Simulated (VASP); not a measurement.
Computed with LDA (Ceperley-Alder, Perdew-Zunger), VASP's LDA PAW potentials (set 64) (plane waves; VASP).

The input files of a VASP run:

**INCAR**
```
LASPH = T   # aspherical one-centre terms
EDIFFG = -0.01
LREAL = F   # projection in real space or not
LCHARG = F
IBRION = 2
NELM = 100   # most electronic steps
LWAVE = F
ISIF = 3   # ions, shape and volume
ALGO = Normal
SIGMA = 0.05   # width (eV)
ISMEAR = 0   # Gaussian
ENCUT = 400
LMAXMIX = 4
EDIFF = 1E-6   # SCF stop (eV)
SYSTEM = TlCl
PREC = Accurate
NSW = 60   # most ionic steps
```

**POSCAR**
```
TlCl
1.0
  3.8374700000   0.0000000000   0.0000000000
  0.0000000000   3.8374700000   0.0000000000
  0.0000000000   0.0000000000   3.8374700000
Tl Cl
1 1
Cart
  0.0000000000   0.0000000000   0.0000000000
  1.9187350000   1.9187350000   1.9187350000
```

File KPOINTS:
```
Automatic mesh
0
G
  6 6 6
0 0 0
```

POTCAR, in this order: Tl_d Cl (LDA.64 set). Program: vasp_std.

The resulting files:

**OSZICAR**
```
       N       E                     dE             d eps       ncg     rms          rms(c)
DAV:   1     0.814603645684E+02    0.81460E+02   -0.87175E+03   584   0.101E+03
DAV:   2    -0.403856415762E+01   -0.85499E+02   -0.82641E+02   680   0.221E+02
DAV:   3    -0.728951796307E+01   -0.32510E+01   -0.32450E+01   608   0.403E+01
DAV:   4    -0.731031026691E+01   -0.20792E-01   -0.20792E-01   686   0.398E+00
DAV:   5    -0.731057425056E+01   -0.26398E-03   -0.26398E-03   650   0.431E-01    0.314E+00
DAV:   6    -0.697428581380E+01    0.33629E+00   -0.70018E-01   632   0.500E+00    0.208E+00
DAV:   7    -0.694633214108E+01    0.27954E-01   -0.10447E-01   584   0.172E+00    0.122E+00
DAV:   8    -0.694038606926E+01    0.59461E-02   -0.17077E-02   620   0.977E-01    0.193E-01
DAV:   9    -0.694009159193E+01    0.29448E-03   -0.16771E-03   602   0.239E-01    0.846E-02
DAV:  10    -0.694012896444E+01   -0.37373E-04   -0.13768E-04   602   0.695E-02    0.245E-02
DAV:  11    -0.694012845592E+01    0.50852E-06   -0.52699E-06   644   0.173E-02
   1 F= -.69401285E+01 E0= -.69401285E+01  d E =-.694013E+01
       N       E                     dE             d eps       ncg     rms          rms(c)
DAV:   1    -0.840931409031E+01   -0.14692E+01   -0.25875E+01   560   0.437E+01    0.688E+00
DAV:   2    -0.714719973690E+01    0.12621E+01   -0.29830E+00   560   0.146E+01    0.201E+00
DAV:   3    -0.700895909153E+01    0.13824E+00   -0.53017E-01   566   0.627E+00    0.133E+00
DAV:   4    -0.700407827238E+01    0.48808E-02   -0.13650E-02   590   0.100E+00    0.541E-01
DAV:   5    -0.700358944916E+01    0.48882E-03   -0.12777E-03   608   0.264E-01    0.139E-01
DAV:   6    -0.700360511829E+01   -0.15669E-04   -0.15703E-04   560   0.894E-02    0.230E-02
DAV:   7    -0.700360245142E+01    0.26669E-05   -0.11321E-05   658   0.262E-02    0.101E-02
DAV:   8    -0.700360216593E+01    0.28548E-06   -0.19852E-06   468   0.113E-02
   2 F= -.70036022E+01 E0= -.70036022E+01  d E =-.634737E-01
       N       E                     dE             d eps       ncg     rms          rms(c)
DAV:   1    -0.715608626157E+01   -0.15248E+00   -0.27627E+00   560   0.147E+01    0.225E+00
DAV:   2    -0.702525115705E+01    0.13084E+00   -0.28599E-01   560   0.445E+00    0.681E-01
DAV:   3    -0.700922704508E+01    0.16024E-01   -0.60449E-02   560   0.213E+00    0.505E-01
DAV:   4    -0.700869016125E+01    0.53688E-03   -0.17687E-03   574   0.348E-01    0.142E-01
DAV:   5    -0.700863954488E+01    0.50616E-04   -0.24973E-04   608   0.112E-01    0.387E-02
DAV:   6    -0.700863947311E+01    0.71778E-07   -0.23497E-05   572   0.375E-02    0.688E-03
DAV:   7    -0.700863909178E+01    0.38133E-06   -0.14494E-06   412   0.994E-03
   3 F= -.70086391E+01 E0= -.70086391E+01  d E =-.685106E-01
       N       E                     dE             d eps       ncg     rms          rms(c)
DAV:   1    -0.700965680276E+01   -0.10173E-02   -0.18764E-02   560   0.122E+00    0.187E-01
DAV:   2    -0.700877993273E+01    0.87687E-03   -0.18657E-03   560   0.356E-01    0.569E-02
DAV:   3    -0.700866821040E+01    0.11172E-03   -0.41481E-04   560   0.176E-01    0.439E-02
DAV:   4    -0.700866444833E+01    0.37621E-05   -0.12344E-05   582   0.290E-02    0.115E-02
DAV:   5    -0.700866403421E+01    0.41412E-06   -0.20096E-06   342   0.105E-02
   4 F= -.70086640E+01 E0= -.70086640E+01  d E =-.685356E-01
```

**OUTCAR**
```
------------------------ aborting loop because EDIFF is reached ----------------------------------------
  FORCE on cell =-STRESS in cart. coord.  units (eV):
  Direction    XX          YY          ZZ          XY          YZ          ZX
  --------------------------------------------------------------------------------------
  Total        0.0049116      0.0049116      0.0049116      0.0000000      0.0000000     -0.0000000
  in kB        0.1559552      0.1559552      0.1559552      0.0000000      0.0000000     -0.0000000
  external PRESSURE =       0.1559552 kB  Pullay stress =       0.0000000 kB
  volume of cell :       50.46
      direct lattice vectors                 reciprocal lattice vectors
     3.695246378  0.000000000  0.000000000     0.270617950 -0.000000000  0.000000000
     0.000000000  3.695246378  0.000000000     0.000000000  0.270617950 -0.000000000
    -0.000000000  0.000000000  3.695246378    -0.000000000  0.000000000  0.270617950
  FREE ENERGIE OF THE ION-ELECTRON SYSTEM (eV)
  ---------------------------------------------------
  free  energy   TOTEN  =        -7.0086640342 eV

  energy  without entropy=       -7.0086640342  energy(sigma->0) =       -7.00866403

 reached required accuracy - stopping structural energy minimisation
```
(Selected blocks of OUTCAR.)

CONTCAR:
```
TlCl
   1.00000000000000
     3.6952463781599754    0.0000000000000000    0.0000000000000000
     0.0000000000000000    3.6952463781599754    0.0000000000000000
    -0.0000000000000000    0.0000000000000000    3.6952463781599754
  Tl              Cl
     1     1
Direct
     0.0000000000000000    0.0000000000000000    0.0000000000000000
     0.5000000000000000    0.5000000000000000    0.5000000000000000
```

Energy and stress use the plane-wave basis of the starting cell.

The structure comes from a computed database's TlCl entry (Pm-3m); how it stands against other phases isn't given here. This run relaxes it. Symmetry was kept, so distortions that lower it aren't found.
